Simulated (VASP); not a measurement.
# TiP (Pm-3m) in VASP: a series of runs

The runs below take TiP through relaxation of cell and atoms, single point, with PBE.

All numbers are computed with VASP 6.6.1; they aren't measurements. Logs are shortened: lines on timing, memory, paths and dates and some standing lists are left out, and cuts for length are marked.

## 1. The cell of the first run

Symmetry: Pm-3m, No. 221, cubic system. The conventional cell has a = 5.100 Å, b = 5.100 Å, c = 5.100 Å, α = 90.00°, β = 90.00°, γ = 90.00°. Around Ti (site symmetry 4/mmm) lie 2 Ti at 2.55 Å and 4 P at 2.55 Å. Ti (site symmetry m-3m) is surrounded by 6 Ti at 2.55 Å. P (site symmetry m-3m) is surrounded by 6 P at 2.55 Å. P (site symmetry 4/mmm) is surrounded by 4 Ti at 2.55 Å and 2 P at 2.55 Å.

The cell was built by a generator and needn't be a form met in nature.

## 2. Relaxation of cell and atoms, PBE (random cell by space group and Wyckoff sites (Pm-3m, No. 221))

Input file INCAR:

```
PREC = Accurate ; ENCUT = 600
EDIFF = 1E-6 ; ISMEAR = 0
SIGMA = 0.1 ; LREAL = F
LASPH = T ; NELM = 100
ALGO = Normal ; ISIF = 3
LWAVE = F ; LCHARG = F
GGA = PE ; IBRION = 2
NSW = 100 ; EDIFFG = -0.01
```

Input file KPOINTS:

```
Automatic mesh
0
Gamma
  8 8 8
```

Input file POSCAR:

```
TiP
1.0
    5.1001497000      0.0000000000      0.0000000000
    0.0000000000      5.1001497000      0.0000000000
    0.0000000000      0.0000000000      5.1001497000
Ti P
4 4
Direct
    0.5000000000      0.0000000000      0.0000000000
    0.0000000000      0.5000000000      0.0000000000
    0.0000000000      0.0000000000      0.5000000000
    0.0000000000      0.0000000000      0.0000000000
    0.5000000000      0.5000000000      0.5000000000
    0.0000000000      0.5000000000      0.5000000000
    0.5000000000      0.0000000000      0.5000000000
    0.5000000000      0.5000000000      0.0000000000
```

Potentials or basis: VASP PAW PBE potentials, release 64 (Ti_sv, P).

Launch:

```sh
$ cat potpaw_PBE.64/Ti_sv/POTCAR potpaw_PBE.64/P/POTCAR > POTCAR
$ mpirun -np 1 vasp_std > vasp.out
```

OUTCAR:

```text
PREC = Accurate
   ENCUT = 600
   EDIFF = 1E-6
   ISMEAR = 0
   LREAL = F
   LASPH = T
   NELM = 100
   ISIF = 3
   GGA = PE
   IBRION = 2
   NSW = 100
   EDIFFG = -0.01

 ion  position               nearest neighbor table
   1  0.500  0.000  0.000-   4 2.55   7 2.55   8 2.55   7 2.55   8 2.55   4 2.55
   2  0.000  0.500  0.000-   4 2.55   6 2.55   8 2.55   6 2.55   4 2.55   8 2.55
   3  0.000  0.000  0.500-   4 2.55   6 2.55   7 2.55   4 2.55   6 2.55   7 2.55
   4  0.000  0.000  0.000-   1 2.55   2 2.55   3 2.55   3 2.55   2 2.55   1 2.55
   5  0.500  0.500  0.500-   6 2.55   7 2.55   8 2.55   8 2.55   7 2.55   6 2.55
   6  0.000  0.500  0.500-   2 2.55   3 2.55   5 2.55   2 2.55   3 2.55   5 2.55
   7  0.500  0.000  0.500-   1 2.55   3 2.55   5 2.55   1 2.55   5 2.55   3 2.55
   8  0.500  0.500  0.000-   1 2.55   2 2.55   5 2.55   5 2.55   1 2.55   2 2.55

  LATTYP: Found a simple cubic cell.
 ALAT       =     5.1001497000

  Lattice vectors:

 A1 = (   5.1001497000,   0.0000000000,   0.0000000000)
 A2 = (   0.0000000000,   5.1001497000,   0.0000000000)
 A3 = (   0.0000000000,   0.0000000000,   5.1001497000)

Analysis of symmetry for initial positions (statically):
=====================================================================
 Subroutine PRICEL returns:
 Original cell was already a primitive cell.

 Routine SETGRP: Setting up the symmetry group for a
 simple cubic supercell.

 Subroutine GETGRP returns: Found 48 space group operations
 (whereof 48 operations were pure point group operations)
 out of a pool of 48 trial point group operations.

The static configuration has the point symmetry O_h .

Analysis of symmetry for dynamics (positions and initial velocities):
=====================================================================
 Subroutine PRICEL returns:
 Original cell was already a primitive cell.

 Routine SETGRP: Setting up the symmetry group for a
 simple cubic supercell.

 Subroutine GETGRP returns: Found 48 space group operations
 (whereof 48 operations were pure point group operations)
 out of a pool of 48 trial point group operations.
[... 178 lines left out ...]
  energy-cutoff  :      600.00
  volume of cell :      132.66
      direct lattice vectors                 reciprocal lattice vectors
     5.100149700  0.000000000  0.000000000     0.196072676  0.000000000  0.000000000
     0.000000000  5.100149700  0.000000000     0.000000000  0.196072676  0.000000000
     0.000000000  0.000000000  5.100149700     0.000000000  0.000000000  0.196072676

 POSITION                                       TOTAL-FORCE (eV/Angst)
 -----------------------------------------------------------------------------------
      2.55007      0.00000      0.00000         0.000000      0.000000      0.000000
      0.00000      2.55007      0.00000         0.000000      0.000000      0.000000
      0.00000      0.00000      2.55007         0.000000      0.000000      0.000000
      0.00000      0.00000      0.00000         0.000000      0.000000      0.000000
      2.55007      2.55007      2.55007         0.000000      0.000000      0.000000
      0.00000      2.55007      2.55007         0.000000      0.000000      0.000000
      2.55007      0.00000      2.55007         0.000000      0.000000      0.000000
      2.55007      2.55007      0.00000         0.000000      0.000000      0.000000
 -----------------------------------------------------------------------------------
    total drift:                                0.000000      0.000000     -0.000000

  FREE ENERGIE OF THE ION-ELECTRON SYSTEM (eV)
  ---------------------------------------------------
  free  energy   TOTEN  =       -53.4312656074 eV

  energy  without entropy=      -53.3892681510  energy(sigma->0) =      -53.41026688

--------------------------------------- Ionic step        2  -------------------------------------------

 number of electron      68.0000032 magnetization

 Free energy of the ion-electron system (eV)
  ---------------------------------------------------
  ext. energy  EPLUGINS =         0.00000000
  ---------------------------------------------------
  free energy    TOTEN  =       -53.43131968 eV

  energy without entropy =      -53.38931218  energy(sigma->0) =      -53.41031593

 E-fermi :   8.2901     XC(G=0): -11.1504

 val. band max:        8.2678622627   @ k =   0.3750   0.1250   0.0000
 cond. band min:       8.2919194570   @ k =   0.5000   0.5000   0.5000
 fundamental gap:      0.0240571943
 Fermi energy:         8.2901186986

 k-point     1 :       0.0000    0.0000    0.0000
  band No.  band energies     occupation
      1     -48.6396      2.00000
      2     -48.5943      2.00000
      3     -48.5943      2.00000
      4     -48.0461      2.00000
      5     -25.1276      2.00000
      6     -25.1276      2.00000
[... 1021 lines left out ...]
     39       9.3022      0.00000
     40       9.5060      0.00000

 [... further k-points ...]
[... 5 lines left out ...]
  --------------------------------------------------------------------------------------
  -------------------------------------------------------------------------------------
  Total       -0.0522535     -0.0522535     -0.0522535      0.0000000      0.0000000     -0.0000000
  in kB       -0.6298212     -0.6298212     -0.6298212      0.0000000      0.0000000     -0.0000000
  external PRESSURE =      -0.6298212 kB  Pullay stress =       0.0000000 kB

 VOLUME and BASIS-vectors are now :
 -----------------------------------------------------------------------------
  energy-cutoff  :      600.00
  volume of cell :      132.93
      direct lattice vectors                 reciprocal lattice vectors
     5.103516635  0.000000000  0.000000000     0.195943321  0.000000000  0.000000000
    -0.000000000  5.103516635  0.000000000     0.000000000  0.195943321 -0.000000000
    -0.000000000  0.000000000  5.103516635    -0.000000000 -0.000000000  0.195943321

 POSITION                                       TOTAL-FORCE (eV/Angst)
 -----------------------------------------------------------------------------------
      2.55176      0.00000      0.00000         0.000000     -0.000000      0.000000
     -0.00000      2.55176      0.00000         0.000000     -0.000000      0.000000
     -0.00000      0.00000      2.55176        -0.000000      0.000000      0.000000
      0.00000      0.00000      0.00000         0.000000     -0.000000      0.000000
      2.55176      2.55176      2.55176        -0.000000     -0.000000      0.000000
     -0.00000      2.55176      2.55176        -0.000000     -0.000000      0.000000
      2.55176      0.00000      2.55176         0.000000     -0.000000      0.000000
      2.55176      2.55176      0.00000         0.000000     -0.000000      0.000000
 -----------------------------------------------------------------------------------
    total drift:                                0.000000      0.000000     -0.000000

  FREE ENERGIE OF THE ION-ELECTRON SYSTEM (eV)
  ---------------------------------------------------
  free  energy   TOTEN  =       -53.4313196777 eV

  energy  without entropy=      -53.3893121806  energy(sigma->0) =      -53.41031593

 reached required accuracy - stopping structural energy minimisation
```

Run time: 9.6 min. Hardware: 1 thread of Intel Xeon Platinum 8259CL at 2.50GHz (Skylake/Cascade Lake), shared host; peak memory 0.37 GiB.

Results:

- Free energy: -53.4313 eV
- Relaxed volume: 16.62 Å³/atom
- Relaxed cell: a = 5.104 Å, b = 5.104 Å, c = 5.104 Å, α = 90.00°, β = 90.00°, γ = 90.00°
- Space group after relaxing (to 0.05 Å): Pm-3m (No. 221)
- Energy gained by relaxing: 0.0 meV/atom
- Ionic steps: 2
- Pressure after relaxing: -0.1 GPa
- Band gap on the k mesh: none (metal or under the smearing width)

Final structure:
```
Ti P
1.0
     5.10352    0.00000    0.00000
     0.00000    5.10352    0.00000
     0.00000    0.00000    5.10352
Ti P
4 4
Direct
  0.50000 0.00000 0.00000
  0.00000 0.50000 0.00000
  0.00000 0.00000 0.50000
  0.00000 0.00000 0.00000
  0.50000 0.50000 0.50000
  0.00000 0.50000 0.50000
  0.50000 0.00000 0.50000
  0.50000 0.50000 0.00000
```

Levels at points of the mesh, in eV from the Fermi level:
```
           k point  band 31  band 32  band 33  band 34  band 35  band 36
(0.00, 0.00, 0.00)    -1.48    -1.48    -1.48    -1.16    -1.16     0.26
(0.50, 0.00, 0.00)    -1.09    -0.54    -0.13     0.09     0.34     0.34
(0.50, 0.50, 0.00)    -0.83    -0.35    -0.35     0.24     0.24     0.51
(0.50, 0.50, 0.50)    -0.33    -0.33    -0.33     0.00     0.00     0.00
```

## 3. Single point, PBE (random cell by space group and Wyckoff sites (Pm-3m, No. 221))

Input file INCAR:

```
  PREC = Accurate
  ENCUT = 520
  EDIFF = 1E-7
  ISMEAR = 0
  SIGMA = 0.1
  LREAL = F
  LASPH = T
  NELM = 100
  ALGO = Normal
  ISIF = 2
  LWAVE = F
  LCHARG = F
  GGA = PE
  NBANDS = 44
```

Input file KPOINTS:

```
Automatic mesh
0
Gamma
  4 4 4
```

POSCAR is that of step 2.

Potentials or basis: VASP PAW PBE potentials, release 64 (Ti_sv, P).

Launch:

```sh
$ cat potpaw_PBE.64/Ti_sv/POTCAR potpaw_PBE.64/P/POTCAR > POTCAR
$ mpirun -np 1 vasp_std > vasp.out
```

Run time: 1.9 min. Hardware: 1 thread of Intel Xeon Platinum 8259CL at 2.50GHz (Skylake/Cascade Lake), shared host; peak memory 0.24 GiB.

Results (log left out):

```yaml
Free_energy: -53.3806 eV
Pressure: -0.3 GPa
Band_gap_on_the_k_mesh: none (metal or under the smearing width)
```

Levels at points of the mesh, in eV from the Fermi level:
| k point | band 33 | band 34 | band 35 | band 36 | band 37 | band 38 |
| --- | --- | --- | --- | --- | --- | --- |
| (0.00, 0.00, 0.00) | -1.48 | -1.32 | -1.32 | 0.21 | 0.21 | 0.21 |
| (0.50, 0.00, 0.00) | -0.17 | 0.12 | 0.25 | 0.25 | 0.57 | 0.57 |
| (0.50, 0.50, 0.00) | -0.31 | 0.16 | 0.16 | 0.38 | 0.77 | 0.77 |
| (0.50, 0.50, 0.50) | -0.24 | -0.11 | -0.11 | -0.11 | 0.67 | 0.67 |
